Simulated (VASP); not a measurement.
OSZICAR of a VASP run on TlBr (space group Pm-3m):

OSZICAR:
```
       N       E                     dE             d eps       ncg     rms          rms(c)
DAV:   1     0.665441903895E+02    0.66544E+02   -0.75414E+03  1100   0.784E+02
DAV:   2    -0.325234956787E+01   -0.69797E+02   -0.67830E+02  1226   0.188E+02
DAV:   3    -0.579861651613E+01   -0.25463E+01   -0.25432E+01  1094   0.327E+01
DAV:   4    -0.580948392848E+01   -0.10867E-01   -0.10867E-01  1154   0.272E+00
DAV:   5    -0.580957859833E+01   -0.94670E-04   -0.94669E-04  1118   0.243E-01    0.280E+00
DAV:   6    -0.556276200553E+01    0.24682E+00   -0.42824E-01  1134   0.356E+00    0.166E+00
DAV:   7    -0.553735926432E+01    0.25403E-01   -0.14573E-01  1010   0.184E+00    0.875E-01
DAV:   8    -0.553835871481E+01   -0.99945E-03   -0.17963E-02  1064   0.969E-01    0.137E-01
DAV:   9    -0.553815305419E+01    0.20566E-03   -0.14997E-03  1156   0.227E-01    0.747E-02
DAV:  10    -0.553829117732E+01   -0.13812E-03   -0.34109E-04  1034   0.104E-01    0.205E-02
DAV:  11    -0.553828794388E+01    0.32334E-05   -0.48448E-05  1070   0.495E-02    0.657E-03
DAV:  12    -0.553828868947E+01   -0.74559E-06   -0.45149E-06  1082   0.133E-02
   1 F= -.55382887E+01 E0= -.55382887E+01  d E =-.553829E+01
       N       E                     dE             d eps       ncg     rms          rms(c)
DAV:   1    -0.563112081195E+01   -0.92833E-01   -0.17086E+00   980   0.109E+01    0.175E+00
DAV:   2    -0.555483890725E+01    0.76282E-01   -0.14867E-01   980   0.292E+00    0.554E-01
DAV:   3    -0.554320953054E+01    0.11629E-01   -0.41495E-02   980   0.162E+00    0.418E-01
DAV:   4    -0.554290031131E+01    0.30922E-03   -0.84989E-04  1004   0.193E-01    0.463E-02
DAV:   5    -0.554287673359E+01    0.23578E-04   -0.21123E-04  1052   0.110E-01    0.163E-02
DAV:   6    -0.554287413281E+01    0.26008E-05   -0.11212E-05  1034   0.270E-02    0.641E-03
DAV:   7    -0.554287408750E+01    0.45316E-07   -0.71782E-07   586   0.660E-03
   2 F= -.55428741E+01 E0= -.55428741E+01  d E =-.458540E-02
       N       E                     dE             d eps       ncg     rms          rms(c)
DAV:   1    -0.557071349216E+01   -0.27839E-01   -0.52143E-01   980   0.599E+00    0.960E-01
DAV:   2    -0.554733231484E+01    0.23381E-01   -0.46240E-02   980   0.163E+00    0.303E-01
DAV:   3    -0.554382029417E+01    0.35120E-02   -0.12649E-02   980   0.891E-01    0.225E-01
DAV:   4    -0.554371963156E+01    0.10066E-03   -0.27182E-04   992   0.108E-01    0.217E-02
DAV:   5    -0.554371259236E+01    0.70392E-05   -0.63364E-05  1058   0.589E-02    0.905E-03
DAV:   6    -0.554371208514E+01    0.50721E-06   -0.34250E-06   986   0.148E-02
   3 F= -.55437121E+01 E0= -.55437121E+01  d E =-.542340E-02
```

Question: Which electronic solver shows in the log?

Answer: It is blocked Davidson (ALGO = Normal, or the opening steps of other solvers). The INCAR had ALGO = Normal.

Question: Can the final energy be trusted as converged?

Answer: The run converged. It stopped with EDIFF = 1E-6, NELM = 100, NSW = 50 and EDIFFG = -0.01 after 3 ionic steps (PBE GGA, plane waves, VASP's PBE PAW potentials (set 64)). At this cut-off the stress carries a Pulay error, which pulls relaxed volumes low. Energy and stress use the plane-wave basis of the starting cell.

The structure is a typed TlBr crystal (Pm-3m). This run relaxes it. Symmetry was kept, so distortions that lower it aren't found. The run is one of a series of settings (EDIFFG = -0.01, IBRION = 2, ISIF = 3, NSW = 50 against the base run), some of them coarse on purpose.
